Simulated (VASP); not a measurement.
Method: PBE GGA, VASP's PBE PAW potentials (set 64) (plane waves; VASP).

VASP input:

**KPOINTS**
```
Automatic mesh
0
Gamma
1 1 1
0 0 0
```

POSCAR:
```
Ga27P27
1
   -0.0000000000     8.3003394063     8.3003394063
    8.3003394063    -0.0000000000     8.3003394063
    8.3003394063     8.3003394063    -0.0000000000
Ga P
27 27
Direct
  0.0000000000   0.0000000000   0.0000000000
  0.0000000000   0.0000000000   0.3333330000
  0.0000000000   0.0000000000   0.6666670000
  0.0000000000   0.3333330000   0.0000000000
  0.0000000000   0.3333330000   0.3333330000
  0.0000000000   0.3333330000   0.6666670000
  0.0000000000   0.6666670000   0.0000000000
  0.0000000000   0.6666670000   0.3333330000
  1.0000000000   0.6666670000   0.6666670000
  0.3333330000   0.0000000000   0.0000000000
  0.3333330000   0.0000000000   0.3333330000
  0.3333330000   0.0000000000   0.6666670000
  0.3333330000   0.3333330000   0.0000000000
  0.3333330000   0.3333330000   0.3333330000
  0.3333330000   0.3333330000   0.6666670000
  0.3333330000   0.6666670000   0.0000000000
  0.3333330000   0.6666670000   0.3333330000
  0.3333330000   0.6666670000   0.6666670000
  0.6666670000   0.0000000000   0.0000000000
  0.6666670000   0.0000000000   0.3333330000
  0.6666670000   1.0000000000   0.6666670000
  0.6666670000   0.3333330000   0.0000000000
  0.6666670000   0.3333330000   0.3333330000
  0.6666670000   0.3333330000   0.6666670000
  0.6666670000   0.6666670000   0.0000000000
  0.6666670000   0.6666670000   0.3333330000
  0.6666670000   0.6666670000   0.6666670000
  0.0833330000   0.0833330000   0.0833330000
  0.0833330000   0.0833330000   0.4166670000
  0.0833330000   0.0833330000   0.7500000000
  0.0833330000   0.4166670000   0.0833330000
  0.0833330000   0.4166670000   0.4166670000
  0.0833330000   0.4166670000   0.7500000000
  0.0833330000   0.7500000000   0.0833330000
  0.0833330000   0.7500000000   0.4166670000
  0.0833330000   0.7500000000   0.7500000000
  0.4166670000   0.0833330000   0.0833330000
  0.4166670000   0.0833330000   0.4166670000
  0.4166670000   0.0833330000   0.7500000000
  0.4166670000   0.4166670000   0.0833330000
  0.4166670000   0.4166670000   0.4166670000
  0.4166670000   0.4166670000   0.7500000000
  0.4166670000   0.7500000000   0.0833330000
  0.4166670000   0.7500000000   0.4166670000
  0.4166670000   0.7500000000   0.7500000000
  0.7500000000   0.0833330000   0.0833330000
  0.7500000000   0.0833330000   0.4166670000
  0.7500000000   0.0833330000   0.7500000000
  0.7500000000   0.4166670000   0.0833330000
  0.7500000000   0.4166670000   0.4166670000
  0.7500000000   0.4166670000   0.7500000000
  0.7500000000   0.7500000000   0.0833330000
  0.7500000000   0.7500000000   0.4166670000
  0.7500000000   0.7500000000   0.7500000000
```

INCAR:
```
SYSTEM  =  Ga27P27
PREC  =  Normal; ENCUT  =  400; LREAL  =  Auto
LASPH  =  .TRUE.; SYMPREC  =  1E-4
EDIFF  =  1E-5; NELM  =  100; NELMIN  =  4
ALGO  =  Fast; LMAXMIX  =  4
ISMEAR  =  0; SIGMA  =  0.05
GGA  =  PE
IBRION  =  2; NSW  =  20; ISIF  =  2
EDIFFG  =  -0.03
LWAVE  =  .TRUE.; LCHARG  =  .FALSE.
```

POTCAR, in this order: Ga P (PBE.64 set). Program: vasp_gam.

Output

OSZICAR:
```
       N       E                     dE             d eps       ncg     rms          rms(c)
DAV:   1     0.121526965138E+04    0.12153E+04   -0.81385E+04   272   0.114E+03
DAV:   2    -0.105555071708E+03   -0.13208E+04   -0.12560E+04   352   0.210E+02
DAV:   3    -0.237437365739E+03   -0.13188E+03   -0.12956E+03   320   0.682E+01
DAV:   4    -0.242067492033E+03   -0.46301E+01   -0.45799E+01   344   0.138E+01
DAV:   5    -0.242191303417E+03   -0.12381E+00   -0.12334E+00   336   0.234E+00    0.257E+01
RMM:   6    -0.233837553108E+03    0.83538E+01   -0.14407E+01   272   0.580E+00    0.154E+01
RMM:   7    -0.233015505806E+03    0.82205E+00   -0.17718E+01   272   0.633E+00    0.553E+00
RMM:   8    -0.232877248093E+03    0.13826E+00   -0.35207E+00   272   0.337E+00    0.156E+00
RMM:   9    -0.232789701578E+03    0.87547E-01   -0.51019E-01   275   0.131E+00    0.551E-01
RMM:  10    -0.232807778821E+03   -0.18077E-01   -0.14260E-01   291   0.592E-01    0.502E-01
RMM:  11    -0.232798084635E+03    0.96942E-02   -0.38265E-02   272   0.348E-01    0.100E-01
RMM:  12    -0.232798705577E+03   -0.62094E-03   -0.59163E-03   289   0.156E-01    0.987E-02
RMM:  13    -0.232798692497E+03    0.13080E-04   -0.62979E-04   281   0.641E-02    0.337E-02
RMM:  14    -0.232798717055E+03   -0.24558E-04   -0.13506E-04   280   0.287E-02    0.177E-02
RMM:  15    -0.232798720892E+03   -0.38372E-05   -0.30163E-05   182   0.130E-02
   1 F= -.23279872E+03 E0= -.23279872E+03  d E =-.232799E+03
```

File OUTCAR:
```
------------------------ aborting loop because EDIFF is reached ----------------------------------------
  FORCE on cell =-STRESS in cart. coord.  units (eV):
  Direction    XX          YY          ZZ          XY          YZ          ZX
  --------------------------------------------------------------------------------------
  Total        8.5813363      8.5813363      8.5813363      0.0000000      0.0000000     -0.0000000
  in kB       12.0212037     12.0212037     12.0212037      0.0000000      0.0000000     -0.0000000
  external PRESSURE =      12.0212037 kB  Pullay stress =       0.0000000 kB
  volume of cell :     1143.71
      direct lattice vectors                 reciprocal lattice vectors
     0.000000000  8.300339406  8.300339406    -0.060238501  0.060238501  0.060238501
     8.300339406  0.000000000  8.300339406     0.060238501 -0.060238501  0.060238501
     8.300339406  8.300339406  0.000000000     0.060238501  0.060238501 -0.060238501
  FREE ENERGIE OF THE ION-ELECTRON SYSTEM (eV)
  ---------------------------------------------------
  free  energy   TOTEN  =      -232.7987208920 eV

  energy  without entropy=     -232.7987208920  energy(sigma->0) =     -232.79872089

 reached required accuracy - stopping structural energy minimisation
```
(Selected blocks of OUTCAR.)

The supercell is sampled at Γ alone, which is coarse: total energies, pressure and levels can be off, energies of defects by several tenths of an eV.

The cell is a defect-free 3×3×3 supercell of zincblende GaP, the stable phase at ambient pressure.
